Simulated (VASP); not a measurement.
A VASP calculation is set up with these files.

KPOINTS:
```
Automatic mesh
0
Gamma
5 5 5
0 0 0
```

### INCAR
```
SYSTEM = C
PREC = Accurate
ENCUT = 520
EDIFF = 1E-6
NELM = 100
ALGO = Normal
LREAL = .FALSE.
LASPH = .TRUE.
ISMEAR = 0
SIGMA = 0.05
GGA = PE
LWAVE = .FALSE.
LCHARG = .FALSE.
ISIF = 2
```

File POSCAR:
```
C
1
    0.0000000000     3.3702799500     3.3702799500
    3.3702799500     0.0000000000     3.3702799500
    3.3702799500     3.3702799500     0.0000000000
C
2
Direct
  0.0000000000   0.0000000000   0.0000000000
  0.2500000000   0.2500000000   0.2500000000
```

POTCAR, in this order: C (PBE.64 set). Program: vasp_std.

Question: Does this input run properly? What does VASP do?

Answer: There is a fault: the lattice was typed in bohr, and VASP reads ångström. The run ends without an error. Against the sound run, the energy per atom (σ→0) rises by 6.981 eV/atom; the pressure falls by 12.59 GPa; the band gap falls by 4.17 eV; the volume increases by 570 %.

**standard output**
```
 POSCAR found type information on POSCAR C
 POSCAR found :  1 types and       2 ions
 Reading from existing POTCAR
 Reading from existing POTCAR
 LDA part: xc-table for (Slater+PW92), standard interpolation
 POSCAR, INCAR and KPOINTS ok, starting setup
 WAVECAR not read
 entering main loop
       N       E                     dE             d eps       ncg     rms          rms(c)
DAV:   1     0.157889062100E+02    0.15789E+02   -0.31140E+03   160   0.779E+02
DAV:   2    -0.352224964326E+01   -0.19311E+02   -0.19310E+02   312   0.878E+01
DAV:   3    -0.424753457984E+01   -0.72528E+00   -0.72054E+00   160   0.198E+01
DAV:   4    -0.426521566345E+01   -0.17681E-01   -0.17374E-01   184   0.299E+00
DAV:   5    -0.426546036559E+01   -0.24470E-03   -0.24401E-03   184   0.289E-01    0.132E+00
DAV:   6    -0.422683280939E+01    0.38628E-01   -0.91409E-02   160   0.177E+00    0.609E-01
DAV:   7    -0.422386484984E+01    0.29680E-02   -0.51880E-02   168   0.143E+00    0.181E-01
DAV:   8    -0.422546341487E+01   -0.15986E-02   -0.17363E-03   192   0.339E-01    0.930E-03
DAV:   9    -0.422546735028E+01   -0.39354E-05   -0.86113E-06   176   0.264E-02    0.502E-03
DAV:  10    -0.422546913391E+01   -0.17836E-05   -0.22475E-06   160   0.140E-02    0.975E-04
DAV:  11    -0.422546914214E+01   -0.82276E-08   -0.13873E-07    80   0.383E-03
   1 F= -.42254691E+01 E0= -.42230057E+01  d E =-.492680E-02
```

**OUTCAR**
```
------------------------ aborting loop because EDIFF is reached ----------------------------------------
  FORCE on cell =-STRESS in cart. coord.  units (eV):
  Direction    XX          YY          ZZ          XY          YZ          ZX
  --------------------------------------------------------------------------------------
  Total       -4.8850784     -4.8850784     -4.8850784     -0.0000000      0.0000000     -0.0000000
  in kB     -102.2243114   -102.2243114   -102.2243114     -0.0000000      0.0000000     -0.0000000
  external PRESSURE =    -102.2243114 kB  Pullay stress =       0.0000000 kB
  volume of cell :       76.56
      direct lattice vectors                 reciprocal lattice vectors
     0.000000000  3.370279950  3.370279950    -0.148355628  0.148355628  0.148355628
     3.370279950  0.000000000  3.370279950     0.148355628 -0.148355628  0.148355628
     3.370279950  3.370279950  0.000000000     0.148355628  0.148355628 -0.148355628
 POSITION                                       TOTAL-FORCE (eV/Angst)
 -----------------------------------------------------------------------------------
      0.00000      0.00000      0.00000         0.000000      0.000000      0.000000
      1.68514      1.68514      1.68514        -0.000000     -0.000000     -0.000000
 -----------------------------------------------------------------------------------
    total drift:                                0.000000      0.000000      0.000000
  FREE ENERGIE OF THE ION-ELECTRON SYSTEM (eV)
  ---------------------------------------------------
  free  energy   TOTEN  =        -4.2254691421 eV

  energy  without entropy=       -4.2205423391  energy(sigma->0) =       -4.22300574
```
(Selected blocks of OUTCAR.)

To mend it, correct POSCAR, correct KPOINTS.
File POSCAR:
```
C
1
    0.0000000000     1.7835000000     1.7835000000
    1.7835000000     0.0000000000     1.7835000000
    1.7835000000     1.7835000000     0.0000000000
C
2
Direct
  0.0000000000   0.0000000000   0.0000000000
  0.2500000000   0.2500000000   0.2500000000
```
File KPOINTS:
```
Automatic mesh
0
Gamma
10 10 10
0 0 0
```
The mended run (PBE GGA, plane waves, VASP's PBE PAW potentials (set 64)) converges, and its OSZICAR ends with
```
   1 F= -.18185200E+02 E0= -.18185200E+02  d E =-.418666E-23
```

The compound is C in the diamond structure. The cell was not relaxed at this level.
